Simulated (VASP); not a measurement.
Output of a VASP run:

OSZICAR:
```
       N       E                     dE             d eps       ncg     rms          rms(c)
DAV:   1     0.809050991637E+02    0.80905E+02   -0.75531E+03   535   0.119E+03
DAV:   2    -0.235727324691E+01   -0.83262E+02   -0.81523E+02   530   0.277E+02
DAV:   3    -0.851435764431E+01   -0.61571E+01   -0.60728E+01   655   0.787E+01
DAV:   4    -0.866113249405E+01   -0.14677E+00   -0.14675E+00   598   0.136E+01
DAV:   5    -0.866647527785E+01   -0.53428E-02   -0.53427E-02   735   0.238E+00    0.332E+00
DAV:   6    -0.839950642796E+01    0.26697E+00   -0.27263E-01   635   0.218E+00    0.183E+00
DAV:   7    -0.832049877500E+01    0.79008E-01   -0.23541E-01   615   0.335E+00    0.434E-01
DAV:   8    -0.832021652133E+01    0.28225E-03   -0.15712E-02   615   0.161E+00    0.162E-01
DAV:   9    -0.832015859515E+01    0.57926E-04   -0.15823E-03   655   0.503E-01    0.399E-02
DAV:  10    -0.832011682143E+01    0.41774E-04   -0.14841E-04   589   0.725E-02    0.167E-02
DAV:  11    -0.832011889070E+01   -0.20693E-05   -0.47981E-05   628   0.650E-02    0.123E-02
DAV:  12    -0.832011812479E+01    0.76591E-06   -0.24778E-06   555   0.207E-02
   1 F= -.83201181E+01 E0= -.83203075E+01  d E =-.832012E+01
       N       E                     dE             d eps       ncg     rms          rms(c)
DAV:   1    -0.833067813107E+01   -0.10559E-01   -0.19913E-01   640   0.742E+00    0.509E-01
DAV:   2    -0.832264662601E+01    0.80315E-02   -0.15470E-02   645   0.208E+00    0.223E-01
DAV:   3    -0.832108238144E+01    0.15642E-02   -0.40866E-03   645   0.102E+00    0.441E-02
DAV:   4    -0.832097745022E+01    0.10493E-03   -0.17903E-04   566   0.128E-01    0.122E-02
DAV:   5    -0.832096922615E+01    0.82241E-05   -0.10338E-05   783   0.277E-02    0.479E-03
DAV:   6    -0.832096733593E+01    0.18902E-05   -0.35571E-06   475   0.305E-02    0.150E-03
DAV:   7    -0.832096761304E+01   -0.27711E-06   -0.14223E-07   305   0.386E-03
   2 F= -.83209676E+01 E0= -.83210943E+01  d E =-.849488E-03
```

OUTCAR:
```
------------------------ aborting loop because EDIFF is reached ----------------------------------------
  FORCE on cell =-STRESS in cart. coord.  units (eV):
  Direction    XX          YY          ZZ          XY          YZ          ZX
  --------------------------------------------------------------------------------------
  Total       -0.0310278     -0.0310278     -0.0310278     -0.0000000      0.0000000     -0.0000000
  in kB       -0.6486213     -0.6486213     -0.6486213     -0.0000000      0.0000000     -0.0000000
  external PRESSURE =      -0.6486213 kB  Pullay stress =       0.0000000 kB
  volume of cell :       76.64
      direct lattice vectors                 reciprocal lattice vectors
    -0.000000000  3.371425625  3.371425625    -0.148305214  0.148305214  0.148305214
     3.371425625 -0.000000000  3.371425625     0.148305214 -0.148305214  0.148305214
     3.371425625  3.371425625  0.000000000     0.148305214  0.148305214 -0.148305214
  FREE ENERGIE OF THE ION-ELECTRON SYSTEM (eV)
  ---------------------------------------------------
  free  energy   TOTEN  =        -8.3209676130 eV

  energy  without entropy=       -8.3213476432  energy(sigma->0) =       -8.32109429

 reached required accuracy - stopping structural energy minimisation
```
(Selected blocks of OUTCAR.)

File POSCAR:
```
Mg2Sn
1
    0.0000000000     3.3800000000     3.3800000000
    3.3800000000     0.0000000000     3.3800000000
    3.3800000000     3.3800000000     0.0000000000
Mg Sn
2 1
Direct
  0.2500000000   0.2500000000   0.2500000000
  0.7500000000   0.7500000000   0.7500000000
  0.0000000000   0.0000000000   0.0000000000
```

Problem. Write an INCAR and KPOINTS that could have produced this output.

Solution. This is not unique; one that fits is the input of the run itself, PBEsol GGA, plane waves, VASP's PBE PAW potentials (set 64).

KPOINTS:
```
kpoints
0
Gamma
  7 7 7
0 0 0
```

INCAR:
```
ALGO = Normal
EDIFF = 1E-6
EDIFFG = -0.02
ENCUT = 400
GGA = PS
IBRION = 2
ISIF = 3
ISMEAR = 1
LASPH = T
LCHARG = F
LMAXMIX = 4
LREAL = F
LWAVE = F
NELM = 100
NSW = 60
PREC = Accurate
SIGMA = 0.1
SYSTEM = Mg2Sn
```

POTCAR, in this order: Mg Sn_d (PBE.64 set). Program: vasp_std.

The compound is Mg2Sn in the antifluorite structure. This run relaxes it. Symmetry was kept, so distortions that lower it aren't found. The start is the result of an earlier pass.
